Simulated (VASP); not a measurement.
Computed with PBE GGA, VASP's PBE PAW potentials (set 64) (plane waves; VASP 6.6.1).

A VASP calculation is set up with these files.

### INCAR
```
SYSTEM = AuZn
PREC = Accurate; ENCUT = 480; LREAL = .FALSE.
LASPH = .TRUE.
EDIFF = 1E-7; NELM = 100; ALGO = Normal
LMAXMIX = 6
ISMEAR = 1; SIGMA = 0.1
GGA = PE
ISIF = 2
LWAVE = .FALSE.; LCHARG = .FALSE.
```

### KPOINTS
```
Automatic mesh
0
Gamma
10 10 10
0 0 0
```

File POSCAR:
```
AuZn
1
    3.1830936767     0.0000000000     0.0159154684
    0.0000000000     3.1830936767     0.0000000000
    0.0159154684     0.0000000000     3.1830936767
Zn Au
1 1
Direct
  0.5000000000   0.5000000000   0.5000000000
  0.0000000000   0.0000000000   0.0000000000
```

POTCAR, in this order: Zn Au (PBE.64 set). Program: vasp_std.

Unless said otherwise, spin-orbit coupling is left out, though it shifts the bands of the heavy elements here.

Problem. Estimate the energy per atom (σ→0), band gap (on the k-mesh).

Solution. 
```json
{
 "energy per atom (σ→0)": "-2.375 eV/atom",
 "band gap (on the k-mesh)": "none (metal, semimetal or under 0.01 eV)"
}
```

OSZICAR:
```
...
DAV:   6    -0.478149740369E+01    0.41322E+00   -0.14683E+00  5699   0.144E+01    0.503E+00
DAV:   7    -0.475750529461E+01    0.23992E-01   -0.32762E-02  7659   0.403E+00    0.273E+00
DAV:   8    -0.474933085336E+01    0.81744E-02   -0.10481E-02  6487   0.122E+00    0.150E-01
DAV:   9    -0.474936364120E+01   -0.32788E-04   -0.41757E-04  6168   0.243E-01    0.785E-02
DAV:  10    -0.474937537916E+01   -0.11738E-04   -0.52258E-05  6993   0.138E-01    0.177E-02
DAV:  11    -0.474937520976E+01    0.16939E-06   -0.15101E-05  6462   0.100E-01    0.406E-03
DAV:  12    -0.474937514661E+01    0.63157E-07   -0.36395E-07  6296   0.132E-02
   1 F= -.47493751E+01 E0= -.47492454E+01  d E =-.389164E-03
```

The compound is AuZn in the CsCl type structure. This cell was strained or had an atom moved on purpose. The electron count is odd and the run is not spin-polarised, which forces a metal.
